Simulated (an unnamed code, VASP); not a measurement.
# GaN in two plane-wave programs

One calculation is typed for both programs; each brings its own data sets. How far apart do they land? Of the first pair: The structure shown is the start of the unnamed-code relaxation below; VASP solves that cell, so the two are compared at the walk's first step.

Program: the unnamed code. Level of theory: plane waves, with VASP 6.6.1 beside it; LDA. Results are calculated unless marked as measured.

### 1. Starting point

The structure is hexagonal, space group P6_3mc (No. 186). Conventional cell: a = 3.130 Å, b = 3.130 Å, c = 5.343 Å, α = 90.00°, β = 90.00°, γ = 120.00°. Nearest to Ga lie 4 N at 1.92 to 2.01 Å. Nearest to N lie 4 Ga at 1.92 to 2.01 Å. Farther neighbours and most contacts between anions are not listed.

### 2. The unnamed code: relaxation, LDA

The unnamed code runs on its default PAW (the set named soft_2) files.

The two programs are compared at the cell with which this relaxation starts, whose forces are those of its first step.

Input file input.yaml:

```yaml
crystal:
  lattice:
    - [3.13, 0.0, 0.0]
    - [-1.565, 2.7106595138, 0.0]
    - [0.0, 0.0, 5.3425217391]
  atoms:
    - { symbol: Ga, position: [0.3333333333, 0.6666666667, 0.0] }
    - { symbol: "N", position: [0.3333333333, 0.6666666667, 0.377] }
    - { symbol: Ga, position: [0.6666666667, 0.3333333333, 0.5] }
    - { symbol: "N", position: [0.6666666667, 0.3333333333, 0.877] }
kpoints:
  mp_grid: { grid: [8, 8, 4] }
scf:
  occupations: { method: fixed }
  max_iter: 120
hamiltonian:
  xc: lda
output: {}
relax:
  f_tol: 0.01
  max_steps: 40
  cell: { fix: [a, b, angles] }
```

Launch:

```sh
> dft run input.yaml --threads 4 --pin off --max-ram 16384MiB --backend cpu --events-out ev --progress --plain --runs-dir out
```

Numbers of over 12 decimals in the logs are rounded to 6 here.

Log:

```text
Engine: dft, aarch64-unknown-linux-gnu
Pseudopotentials: kind: paw
Pseudopotential: Ga, paw, valence charge 13, recommended cutoff 420 eV (normal), Ga.paw
Pseudopotential: N, paw, valence charge 5, recommended cutoff 420 eV (normal), N.paw
Functional definition: SPW92
  exchange = slater_x
  correlation = pw_c
Crystal: 4 atoms, lattice volume = 45.328 Å³
Basis set: ecut = 420 eV, 893 PW (Γ)
Bands: 22, of which v1, the nominal top of the filled ones, is band 18 counted from 1 (17 counted from 0)
Symmetry: 12 space group operations
Space group: P63mc (ITA 186), of the structure as read, at distance tolerance 3.6e-5 Å
k-points: 30 of 256 (time reversal used)
Non-local potential: Ga, projectors of the file, l = 0: 2, l = 1: 2, l = 2: 3, l = 3: 1
Non-local potential: N, projectors of the file, l = 0: 2, l = 1: 2, l = 2: 1
PAW form: soft (Blöchl's): semilocal exchange-correlation on the pseudo side does not see the compensation charge
PAW frozen core: Ga, regenerated for the run's functional, and the local potential with it (the file was generated under x = pbe(κ = 0.804, μ = 0.219515), c = pbe(β = 0.066725))
PAW frozen core: N, regenerated for the run's functional, and the local potential with it (the file was generated under x = pbe(κ = 0.804, μ = 0.219515), c = pbe(β = 0.066725))
PAW one-centre angular grid: Ga, 590 points (default); XC on 64 Gauss nodes
PAW one-centre angular grid: N, 110 points (default); XC on 64 Gauss nodes
Initial density: superposition of atomic densities (neutral atoms: chi_scale 0, normalization atom), corrected by the library's trained network
Initial wavefunctions: pseudopotential atomic-orbital guess
Functional: x = slater, c = lda
SCF iter   1: F=—  HF=-8164.119392 eV  |F-HF|=—  |Δ(HF+E_count)|=         —  Δρ=1.35e-2  dr2=7.92e-2  ethr=1.77e-3  ⟨swp⟩=4.5  Hψ=2348  notcnv=0  defer=46
preconditioner: auto → Resta (q_TF=auto, 2.626 Å⁻¹)  ε∞=5.0  [insulator: Δε(μ)=1.689 eV  Ē_g=16.530 eV  n_scr=22 (ndim 8)  ℏωp=33.1 eV  f_vac=0.006  ε∞_Penn≈5.0]
SCF iter   2: F=—  HF=-8164.097175 eV  |F-HF|=—  |Δ(HF+E_count)|=   2.22e-2  Δρ=3.57e-3  dr2=3.27e-3  ethr=2.20e-4  ⟨swp⟩=2.3  Hψ=1193  notcnv=0  defer=60
SCF iter   3: F=—  HF=-8164.096274 eV  |F-HF|=—  |Δ(HF+E_count)|=   9.00e-4  Δρ=1.62e-3  dr2=5.69e-4  ethr=9.08e-6  ⟨swp⟩=2.0  Hψ=733  notcnv=0  defer=60
SCF iter   4: F=—  HF=-8164.096080 eV  |F-HF|=—  |Δ(HF+E_count)|=   1.94e-4  Δρ=1.21e-4  dr2=3.57e-6  ethr=1.58e-6  ⟨swp⟩=2.7  Hψ=1194  notcnv=0  defer=59
SCF iter   5: F=—  HF=-8164.096081 eV  |F-HF|=—  |Δ(HF+E_count)|=   5.16e-7  Δρ=4.07e-5  dr2=4.82e-7  ethr=9.92e-9  ⟨swp⟩=2.1  Hψ=1117  notcnv=0
SCF iter   6: F=-8164.096080 eV  HF=-8164.096080 eV  |F-HF|=2.84e-8  |Δ(HF+E_count)|=   4.65e-7  Δρ=1.11e-5  dr2=5.93e-8  ethr=2.78e-10  ⟨swp⟩=4.6  Hψ=2530  notcnv=0
SCF 1 converged in 6 iterations: F = -8164.096080 eV  dr2 = 5.93e-8
  greatest PAW one-centre occupation: 0.996 electrons in one spin orbital (limit 2), on the Ga atom at site 2 (counted from 0), in its partial waves of l = 2
relax step   1: F+E_penalty+E_count = -8164.09608037 eV  Δ(F+E_penalty+E_count) = +0.000e0 eV  max|allowed force component| = 3.555e-1 eV/Å  Δτ_max = 0.0000 Å  P = -4.146 GPa  Ω = 45.328 Å³  fix = [a, b, alpha, beta, gamma]  reactions: a +1.475, b +1.475 GPa  (6 SCF iters, dr2 threshold 1.00e-7 eV, accepted)
[...]
relax step   5: F+E_penalty+E_count = -8164.18751835 eV  Δ(F+E_penalty+E_count) = +7.041e-5 eV  max|allowed force component| = 1.670e-4 eV/Å  Δτ_max = 0.0008 Å  P = +2.179 GPa  Ω = 43.771 Å³  energy of the carried Pulay correction = +6.450e-3 eV  fix = [a, b, alpha, beta, gamma]  reactions: a +3.268, b +3.268 GPa  (4 SCF iters, dr2 threshold 6.25e-8 eV, accepted)
[...]
relax step   6: F+E_penalty+E_count = -8164.18275729 eV  Δ(F+E_penalty+E_count) = +4.761e-3 eV  max|allowed force component| = 8.337e-4 eV/Å  Δτ_max = 0.0000 Å  P = +2.022 GPa  Ω = 43.771 Å³  fix = [a, b, alpha, beta, gamma]  reactions: a +3.173, b +3.173 GPa  stress off target by 2.79e-1 GPa on what of the cell is left free  SCF on the basis re-selected at this cell (its energy is not comparable with the rows above)  (6 SCF iters)
[...]
relax step   7: F+E_penalty+E_count = -8164.18289825 eV  Δ(F+E_penalty+E_count) = -1.410e-4 eV  max|allowed force component| = 1.178e-4 eV/Å  Δτ_max = 0.0002 Å  P = +2.158 GPa  Ω = 43.744 Å³  energy of the carried Pulay correction = +1.173e-4 eV  fix = [a, b, alpha, beta, gamma]  reactions: a +3.238, b +3.238 GPa  (3 SCF iters, dr2 threshold 1.94e-7 eV, accepted)
[...]
relax step   8: F+E_penalty+E_count = -8164.18279325 eV  Δ(F+E_penalty+E_count) = +1.050e-4 eV  max|allowed force component| = 6.666e-5 eV/Å  Δτ_max = 0.0000 Å  P = +2.156 GPa  Ω = 43.744 Å³  fix = [a, b, alpha, beta, gamma]  reactions: a +3.237, b +3.237 GPa  stress off target by 4.86e-3 GPa on what of the cell is left free  SCF on the basis re-selected at this cell (its energy is not comparable with the rows above)  (5 SCF iters)
basis re-selected at this cell: Δ(F+E_penalty+E_count) = +1.050e-4 eV, ΔP = -0.002 GPa vs the last step (what re-selecting the basis moved, of the pressure what is left beyond the Pulay correction that the steps carried, after the strain that the cell walked since its last selection, with what the two solves' SCF thresholds leave and, on support functions, any second-order correction that the steps lacked; it is no m [...]
SCF converged after 5 iterations
Free energy (F): -8164.182793 eV
Harris-Foulkes:  -8164.182793 eV  (|F-HF|=9.09e-13)
Internal energy: -8164.182793 eV  (E = F + TS)
E sigma→0 (E₀):  -8164.182793 eV
Fermi energy:    10.028488 eV
--- Per-component energies (eV) ---
  E_band       = -3.728522
  E_kinetic    = 497.014776
  E_local      = -3841.848217  (includes V_loc(G=0)·N_el)
  E_nonlocal   = 955.551065
  E_hartree    = 1768.552423
  E_xc         = -256.826002
  E_vxc        = -269.886917  (∫ρ·V_xc dr)
  E_paw        = -4070.147777  (= ΣΔE_a)
  E_vpaw       = -881.664023  (= ΣTr[D̂ρ^β])
  E_aug_tail   = -0.000064  (compensation charges beyond the density's cutoff)
  E_ewald      = -3220.096047
  E_core_change = 3.617048  (= ΣΔE_core)
  E_smearing   = -0.000000  (= −TS)
  E_closure    = 0.000000  (closes the sum)
  Σ components = -8164.182793   (vs F -8164.182793, Δ=0.00e0)
--- Forces (eV/Å), atoms counted from 1 ---
  atom   1  Ga    -0.00000000    -0.00000000    -0.00006768
  atom   2  N      0.00000000    -0.00000000     0.00006564
  atom   3  Ga    -0.00000000     0.00000000    -0.00006768
  atom   4  N      0.00000000     0.00000000     0.00006564
  max |Σ_I F_I| component: 4.09e-6 eV/Å
--- Stress (GPa, compression-positive) ---
        3.237105      -0.000000       0.000000
       -0.000000       3.237105      -0.000000
        0.000000       0.000000      -0.004864
  P = ⅓ Tr σ = 2.1564 GPa (21.564 kbar)
--- Relaxed structure (6 steps of the walk, 6 accepted, 2 SCFs on fresh bases) ---
  F+E_penalty+E_count = -8164.18279325 eV   max|allowed force component| = 6.666e-5 eV/Å   (the final SCF, on the basis selected at the relaxed cell)
  cell:  # Å, volume = 43.7438 Å³
    - [3.130000, 0, 0.0]
    - [-1.565000, 2.710660, 0.0]
    - [0.0, 0.0, 5.155809]
  atoms:
    - { symbol: Ga, position: [0.333333, 0.666667, 0.00120304] }
    - { symbol: N, position: [0.333333, 0.666667, 0.375797] }
    - { symbol: Ga, position: [0.666667, 0.333333, 0.501203] }
    - { symbol: N, position: [0.666667, 0.333333, 0.875797] }
```

Wall time 4.6 s (4 threads of Arm Neoverse V2, shared host); peak memory 0.35 GiB.

In the SCF lines HF is the Harris–Foulkes energy and dr2 the Hartree energy of the density residual, in eV; the loop may stop once dr2 is under the threshold and the program's other checks hold. Hψ counts applications of the Hamiltonian.

### 3. VASP: single point, LDA, start cell, pair 1

The same cell, functional (in two slightly different forms) and mesh now go to VASP, with its own data sets.

Lines of VASP's logs that name or quote its potential files are left out.

Input file INCAR:

```
SYSTEM = GaN
PREC = Accurate
ENCUT = 520
EDIFF = 1E-06
NELM = 120
ISMEAR = 0
SIGMA = 0.01
LREAL = .FALSE.
ALGO = Normal
GGA = CA
NBANDS = 24
LORBIT = 11
LWAVE = .FALSE.
LCHARG = .FALSE.
ISIF = 2
LASPH = .TRUE.
GGA_COMPAT = .FALSE.
EFERMI = MIDGAP
```

Input file POSCAR:

```
GaN
1.0
    3.1300000000      0.0000000000      0.0000000000
   -1.5650000000      2.7106600000      0.0000000000
    0.0000000000      0.0000000000      5.3425220000
Ga N
2 2
Direct
    0.3333332104      0.6666664207      0.0000000000
    0.6666666052      0.3333332104      0.5000000000
    0.3333332104      0.6666664207      0.3770000386
    0.6666666052      0.3333332104      0.8770000386
```

Input file KPOINTS:

```
Automatic mesh
0
Gamma
8 8 4
0 0 0
```

PAW data sets: Ga_d and N (LDA family, release 64).

Launch:

```sh
> mpirun -np 1 vasp_std
```

Log:

```text
[banner, memory and clock lines left out]
running    1 mpi-ranks, on    1 nodes
 distrk:  each k-point on    1 cores,    1 groups
 distr:  one band on    1 cores,    1 groups

 POSCAR found type information on POSCAR GaN
 POSCAR found :  2 types and       4 ions
 LDA part: xc-table for (Slater(with rela. corr.)+CA(PZ))
 , standard interpolation
 POSCAR, INCAR and KPOINTS ok, starting setup
 FFT: planning ... GRIDC
 FFT: planning ... GRID_SOFT
 FFT: planning ... GRID
 WAVECAR not read
 entering main loop
       N       E                     dE             d eps       ncg     rms          rms(c)
DAV:   1     0.276638604154E+03    0.27664E+03   -0.18117E+04  1544   0.279E+03
DAV:   2     0.314506755902E+01   -0.27349E+03   -0.26119E+03  1608   0.531E+02
DAV:   3    -0.308794541903E+02   -0.34025E+02   -0.33737E+02  1696   0.145E+02
DAV:   4    -0.318950167124E+02   -0.10156E+01   -0.10136E+01  1760   0.282E+01
DAV:   5    -0.319155435450E+02   -0.20527E-01   -0.20524E-01  1672   0.373E+00    0.107E+01
DAV:   6    -0.278507123281E+02    0.40648E+01   -0.12856E+01  2480   0.543E+01    0.318E+00
DAV:   7    -0.278838458052E+02   -0.33133E-01   -0.13345E+00  1528   0.907E+00    0.257E+00
DAV:   8    -0.278464648811E+02    0.37381E-01   -0.29293E-01  2448   0.605E+00    0.118E+00
DAV:   9    -0.278229035009E+02    0.23561E-01   -0.83441E-02  2352   0.454E+00    0.358E-01
DAV:  10    -0.278236520816E+02   -0.74858E-03   -0.64336E-03  1624   0.598E-01    0.130E-01
DAV:  11    -0.278234443140E+02    0.20777E-03   -0.12664E-03  2152   0.662E-01    0.539E-02
DAV:  12    -0.278234579418E+02   -0.13628E-04   -0.13660E-04  1568   0.774E-02    0.655E-02
DAV:  13    -0.278234630153E+02   -0.50735E-05   -0.27797E-06  1672   0.144E-02    0.767E-02
DAV:  14    -0.278234674710E+02   -0.44557E-05   -0.19428E-06  1168   0.939E-03    0.836E-02
DAV:  15    -0.278234619203E+02    0.55507E-05   -0.82734E-07   824   0.818E-03    0.770E-02
DAV:  16    -0.278234593182E+02    0.26021E-05   -0.55899E-07   792   0.619E-03    0.725E-02
DAV:  17    -0.278234542537E+02    0.50645E-05   -0.14383E-06  1024   0.113E-02    0.632E-02
DAV:  18    -0.278234476307E+02    0.66230E-05   -0.42335E-06  1632   0.207E-02    0.483E-02
DAV:  19    -0.278234432961E+02    0.43347E-05   -0.45584E-06  1752   0.184E-02    0.315E-02
DAV:  20    -0.278234401851E+02    0.31110E-05   -0.36545E-06  1584   0.211E-02    0.168E-02
DAV:  21    -0.278234393451E+02    0.84000E-06   -0.29917E-06  1208   0.146E-02
   1 F= -.27823439E+02 E0= -.27823439E+02  d E =0.000000E+00
```

(Continued in part 2 of 2.)

[Lines on the potential files, build, host, timing and source positions are cut from VASP's logs without a mark.]

[Logs are printed without paths, hosts, clocks, repeated set-up lines and the standing remarks that a program may print on its own settings, such as how far it seeks lower states.]

[Hosts, paths, dates, database ids (printed as entryN), source tags and the programs' standing remarks are cut or masked in the printed files.]

[VASP runs that did not converge can be left out without a line of their own.]
